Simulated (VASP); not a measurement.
# TlBO2 (chalcopyrite type (invented)) (I-42d) in VASP: a series of runs, part 2 of 2

VASP 6.6.1.

## 5. Relaxation of cell and atoms, PBE

Contents of INCAR:

```
SYSTEM = TlBO2
ALGO     = Normal         ! electronic algorithm
EDIFF    = 1E-6           ! SCF threshold, eV
EDIFFG   = -0.005         ! ionic threshold
ENCUT    = 600            ! plane-wave cutoff, eV
GGA      = PE             ! functional
IBRION   = 2              ! ionic algorithm
ISIF     = 3              ! what is computed and relaxed
ISMEAR   = 0              ! smearing method
LASPH    = .True.         ! aspherical terms in the spheres
LCHARG   = .False.        ! write CHGCAR
LREAL    = .False.        ! projectors in reciprocal space
LWAVE    = .False.        ! write WAVECAR
NELM     = 60             ! most SCF steps
NSW      = 100            ! ionic steps
PREC     = Accurate       ! precision mode
SIGMA    = 0.02           ! smearing width, eV
```

Contents of KPOINTS:

```
k-points
0
Gamma
  6 6 6
  0 0 0
```

Contents of POSCAR:

```
TlBO2
1.0
   -2.5009122946      2.5009122946      3.5365930952
    2.5009122946     -2.5009122946      3.5365930952
    2.5009122946      2.5009122946     -3.5365930952
Tl B O
2 2 4
Direct
    0.0000000000      0.0000000000      0.0000000000
    0.7500000000      0.2500000000      0.5000000000
    0.5000000000      0.5000000000      0.0000000000
    0.2500000000      0.7500000000      0.5000000000
    0.3750000000      0.6251773507     -0.2498226493
    0.8750000000      0.6248226493      0.2498226493
    0.3748226493      0.1250000000      0.7498226493
    0.3751773507      0.6250000000      0.2501773507
```

Potentials or basis: VASP PAW PBE potentials, release 64 (Tl_d, B, O).

The run is started by

```console
$ cat potpaw_PBE.64/Tl_d/POTCAR potpaw_PBE.64/B/POTCAR potpaw_PBE.64/O/POTCAR > POTCAR
$ mpirun -np 1 vasp_std > vasp.out
```

OUTCAR:

```text
SYSTEM = TlBO2
   EDIFF = 1E-6
   EDIFFG = -0.005
   ENCUT = 600
   GGA = PE
   IBRION = 2
   ISIF = 3
   ISMEAR = 0
   LASPH = .True.
   LREAL = .False.
   NELM = 60
   NSW = 100
   PREC = Accurate

 ion  position               nearest neighbor table
   1  0.000  0.000  0.000-   6 2.93   8 2.93   5 2.93   7 2.93   5 2.93   7 2.93   8 2.93   6 2.93
                             6 2.93   5 2.93   7 2.93   8 2.93   2 3.06   4 3.06   4 3.06   2 3.06
   2  0.750  0.250  0.500-   7 2.93   5 2.93   8 2.93   6 2.93   8 2.93   5 2.93   6 2.93   7 2.93
                             7 2.93   6 2.93   5 2.93   8 2.93   1 3.06   3 3.06   1 3.06   3 3.06
   3  0.500  0.500  0.000-   5 1.53   6 1.53   7 1.53   8 1.53   2 3.06   2 3.06   2 3.06   2 3.06

   4  0.250  0.750  0.500-   5 1.53   6 1.53   7 1.53   8 1.53   1 3.06   1 3.06   1 3.06   1 3.06

   5  0.375  0.625  0.750-   3 1.53   4 1.53   2 2.93   1 2.93   1 2.93   2 2.93   1 2.93   2 2.93

   6  0.875  0.625  0.250-   3 1.53   4 1.53   1 2.93   2 2.93   1 2.93   2 2.93   2 2.93   1 2.93

   7  0.375  0.125  0.750-   3 1.53   4 1.53   2 2.93   1 2.93   1 2.93   2 2.93   1 2.93   2 2.93

   8  0.375  0.625  0.250-   3 1.53   4 1.53   1 2.93   2 2.93   2 2.93   1 2.93   1 2.93   2 2.93

  LATTYP: Found a body centered tetragonal cell.
 ALAT       =     5.0018245892
 C/A-ratio  =     1.4141212000

  Lattice vectors:

 A1 = (  -2.5009122946,   2.5009122946,   3.5365930952)
 A2 = (   2.5009122946,  -2.5009122946,   3.5365930952)
 A3 = (   2.5009122946,   2.5009122946,  -3.5365930952)

Analysis of symmetry for initial positions (statically):
=====================================================================
 Subroutine PRICEL returns:
 Original cell was already a primitive cell.

 Routine SETGRP: Setting up the symmetry group for a
 body centered tetragonal supercell.

 Subroutine GETGRP returns: Found  8 space group operations
 (whereof  4 operations were pure point group operations)
 out of a pool of 16 trial point group operations.

The static configuration has the point symmetry S_4 .
 The point group associated with its full space group is D_2d.

Analysis of symmetry for dynamics (positions and initial velocities):
=====================================================================
 Subroutine PRICEL returns:
 Original cell was already a primitive cell.

 Routine SETGRP: Setting up the symmetry group for a
 body centered tetragonal supercell.

 Subroutine GETGRP returns: Found  8 space group operations
 (whereof  4 operations were pure point group operations)
 out of a pool of 16 trial point group operations.

The dynamic configuration has the point symmetry S_4 .
 The point group associated with its full space group is D_2d.

 Subroutine INISYM returns: Found  8 space group operations
 (whereof  4 operations are pure point group operations),
 and found     1 'primitive' translations

----------------------------------------------------------------------------------------

                                     Primitive cell

  volume of cell :      88.4794

  direct lattice vectors                    reciprocal lattice vectors
    -2.500912295  2.500912295  3.536593095     0.000000000  0.199927043  0.141379001
     2.500912295 -2.500912295  3.536593095     0.199927043  0.000000000  0.141379001
     2.500912295  2.500912295 -3.536593095     0.199927043  0.199927043  0.000000000

  length of vectors
     5.001661257  5.001661257  5.001661257     0.244864952  0.244864952  0.282739536

  position of ions in fractional coordinates (direct lattice)
[... 71 lines left out ...]
 -0.166667 -0.333333  0.166667      8.000000
 [... further k-points ...]
   k-points           NKPTS =     30   k-points in BZ     NKDIM =     30   number of bands    NBANDS=     33
   number of dos      NEDOS =    301   number of ions     NIONS =      8
   total plane-waves  NPLWV =  64000
   dimension x,y,z NGX =    40 NGY =   40 NGZ =   40
   dimension x,y,z NGXF=    80 NGYF=   80 NGZF=   80
   ions per type =               2   2   4
   NGX,Y,Z   is equivalent  to a cutoff of  13.30, 13.30, 13.30 a.u.
   NGXF,Y,Z  is equivalent  to a cutoff of  26.59, 26.59, 26.59 a.u.
 SYSTEM =  TlBO2
   PREC   = accura    normal or accurate (medium, high low for compatibility)
   ISTART =      0    job   : 0-new  1-cont  2-samecut
   ICHARG =      2    charge: 1-file 2-atom 10-const
   ISPIN  =      1    spin polarized calculation?
   LNONCOLLINEAR =      F non collinear calculations
   LSORBIT =      F    spin-orbit coupling
   LASPH  =      T    aspherical Exc in radial PAW
   ENCUT  =  600.0 eV  44.10 Ry    6.64 a.u.   9.99  9.99  9.99*2*pi/ulx,y,z
   NELM   =     60;   NELMIN=  2; NELMDL= -5     # of ELM steps
   EDIFF  = 0.1E-05   stopping-criterion for ELM
   LREAL  =      F    real-space projection
   EDIFFG = -.5E-02   stopping-criterion for IOM
   NSW    =    100    number of steps for IOM
   IBRION =      2    ionic relax: 0-MD 1-quasi-New 2-CG
   NFREE  =      1    steps in history (QN), initial steepest desc. (CG)
   ISIF   =      3    stress and relaxation
   ISYM   =      2    0-nonsym 1-usesym 2-fastsym
   POTIM  = 0.5000    time-step for ionic-motion
   TEBEG  =    0.0;   TEEND  =   0.0 temperature during run
   PSTRESS=    0.0 pullay stress
   NELECT =      56.0000    total number of electrons
   NUPDOWN=      -1.0000    fix difference up-down
   EMIN   =  10.00;   EMAX   =-10.00  energy-range for DOS
   EFERMI =   0.00;   METHOD = LEGACY
   ISMEAR =     0;   SIGMA  =   0.02  broadening in eV -4-tet -1-fermi 0-gaus
   EFERMI_NEDOS =   21; number of points for ismear=-14 and -15
   IALGO  =     38    algorithm
   IMIX   =      4    mixing-type and parameters
     AMIX     =   0.40;   BMIX     =  1.00
     AMIX_MAG =   1.60;   BMIX_MAG =  1.00
  volume/ion in A,a.u.               =      11.06        74.64
  Fermi-wavevector in a.u.,A,eV,Ry     =   1.405584  2.656169 26.880577  1.975667
  Thomas-Fermi vector in A             =   2.528031
   LORBIT       =      0    0 simple, 1 ext, 2 COOP (PROOUT), +10 PAW based schemes
   GGA     = PE    functional components
   LHFCALC =     F    Hartree Fock is set to
   AEXX    =    0.0000 exact exchange contribution
   IVDW    =     0    specifies the selected vdW correction
   LEPSILON=     F    determine dielectric tensor
   LRPA    =     F    only Hartree local field effects (RPA)
 conjugate gradient relaxation of ions
 non-spin polarized calculation
 Gauss-broadening in eV      SIGMA  =   0.02
  energy-cutoff  :      600.00
  volume of cell :       88.48
 maximum number of plane-waves:      2970
   NGX = 19   NGY = 19   NGZ = 19

--------------------------------------- Ionic step        1  -------------------------------------------

 number of electron      56.0000018 magnetization

 Free energy of the ion-electron system (eV)
  ---------------------------------------------------
  ext. energy  EPLUGINS =         0.00000000
  ---------------------------------------------------
  free energy    TOTEN  =       -49.41437954 eV

  energy without entropy =      -49.41437954  energy(sigma->0) =      -49.41437954

------------------------ aborting loop because EDIFF is reached ----------------------------------------

  FORCE on cell =-STRESS in cart. coord.  units (eV):
  Direction    XX          YY          ZZ          XY          YZ          ZX
  --------------------------------------------------------------------------------------
  -------------------------------------------------------------------------------------
  Total       -0.0684773     -0.0684773     -0.0632013      0.0000000      0.0000000      0.0000000
  in kB       -1.2399822     -1.2399822     -1.1444437      0.0000000      0.0000000      0.0000000
  external PRESSURE =      -1.2081360 kB  Pullay stress =       0.0000000 kB
[... 71 lines left out ...]
--------------------------------------- Ionic step        3  -------------------------------------------

 number of electron      56.0000018 magnetization

 Free energy of the ion-electron system (eV)
  ---------------------------------------------------
  ext. energy  EPLUGINS =         0.00000000
  ---------------------------------------------------
  free energy    TOTEN  =       -49.41439755 eV

  energy without entropy =      -49.41439755  energy(sigma->0) =      -49.41439755

 E-fermi :   6.2148     XC(G=0): -11.5359

 val. band max:        6.0331801390   @ k =   0.0000   0.0000   0.0000
 cond. band min:       8.8098569913   @ k =   0.3333   0.3333  -0.0000
 fundamental gap:      2.7766768523
 Fermi energy:         6.2147674963

 k-point     1 :       0.0000    0.0000    0.0000
  band No.  band energies     occupation
      1     -14.4512      2.00000
      2     -11.9079      2.00000
      3     -11.9079      2.00000
      4     -11.9077      2.00000
      5      -5.0699      2.00000
      6      -4.4919      2.00000
[... 853 lines left out ...]
     32      13.0036      0.00000
     33      13.7142      0.00000

 [... further k-points ...]
[... 5 lines left out ...]
  --------------------------------------------------------------------------------------
  -------------------------------------------------------------------------------------
  Total       -0.0055606     -0.0055606     -0.0015339      0.0000000      0.0000000      0.0000000
  in kB       -0.1007528     -0.1007528     -0.0277927      0.0000000      0.0000000      0.0000000
  external PRESSURE =      -0.0764328 kB  Pullay stress =       0.0000000 kB
[... 23 lines left out ...]
  FREE ENERGIE OF THE ION-ELECTRON SYSTEM (eV)
  ---------------------------------------------------
  free  energy   TOTEN  =       -49.4143975550 eV

  energy  without entropy=      -49.4143975550  energy(sigma->0) =      -49.41439755

 reached required accuracy - stopping structural energy minimisation
```

Run time: 86 s. Hardware: 1 thread of Intel Xeon 6975P-C (Granite Rapids), shared host; peak memory 0.31 GiB.

Results:

```
Free energy                            : -49.4144 eV
Relaxed volume                         : 11.05 Å³/atom
Relaxed cell                           : a = 5.001 Å, b = 5.001 Å, c = 5.001 Å, α = 120.00°, β = 120.00°, γ = 90.00°
Space group after relaxing (to 0.05 Å) : Fd-3m (No. 227)
Energy gained by relaxing              : 0.0 meV/atom
Ionic steps                            : 3
Pressure after relaxing                : 0.0 GPa
Band gap on the k mesh                 : 2.78 eV, indirect (least direct gap 2.85 eV)
```

Final structure:
```
CELL_PARAMETERS angstrom
-2.50039 2.50039 3.53591
2.50039 -2.50039 3.53591
2.50039 2.50039 -3.53591
ATOMIC_POSITIONS crystal
Tl 0.00000 0.00000 0.00000
Tl 0.75000 0.25000 0.50000
B 0.50000 0.50000 0.00000
B 0.25000 0.75000 0.50000
O 0.37500 0.62517 0.75017
O 0.87500 0.62483 0.24983
O 0.37483 0.12500 0.74983
O 0.37517 0.62500 0.25017
```

Levels at points of the mesh, in eV from the valence-band top:
```tsv
k point	band 26	band 27	band 28	band 29	band 30	band 31
(0.00, 0.00, 0.00)	-0.58	-0.58	0.00	2.85	2.85	2.85
(0.50, 0.00, 0.00)	-1.32	-1.30	-0.56	3.87	4.38	4.38
(0.50, 0.50, 0.00)	-1.05	-0.95	-0.95	4.04	4.04	6.53
(0.50, 0.50, 0.50)	-1.05	-0.95	-0.95	4.04	4.04	6.53
```

Caveat: spin-orbit coupling is left out, which moves the levels of the heavy elements.

## 6. Overview

```tsv
task	level	potentials or basis	cell	cutoff (eV)	smearing	gap on the mesh (eV)	pressure (GPa)
single point	PBE	VASP PAW PBE potentials, release 64 (Tl_d, B, O)	a = 5.002 Å, angles 120.0, 120.0, 90.0°, 8 atoms	520	gaussian 0.02 eV	2.78	0.1
single point	LDA	VASP PAW LDA potentials, release 64 (Tl_d, B, O)	a = 5.002 Å, angles 120.0, 120.0, 90.0°, 8 atoms	520	gaussian 0.01 eV	2.70	-10.3
single point	PBE	VASP PAW PBE potentials, release 64 (Tl_d, B, O)	a = 5.027 Å, angles 120.0, 120.0, 90.0°, 8 atoms	520	gaussian 0.01 eV	2.85	-2.2
relaxation of cell and atoms	PBE	VASP PAW PBE potentials, release 64 (Tl_d, B, O)	relaxed from a = 5.002 Å, angles 120.0, 120.0, 90.0°, 8 atoms	600	gaussian 0.02 eV	2.78	0.0
```

Alike in all rows: no spin polarisation; k mesh 6 × 6 × 6.

Caveats: spin-orbit coupling is left out, which moves the levels of the heavy elements.

Total energies depend on the potentials used, so only differences within one code and one set of settings carry meaning.
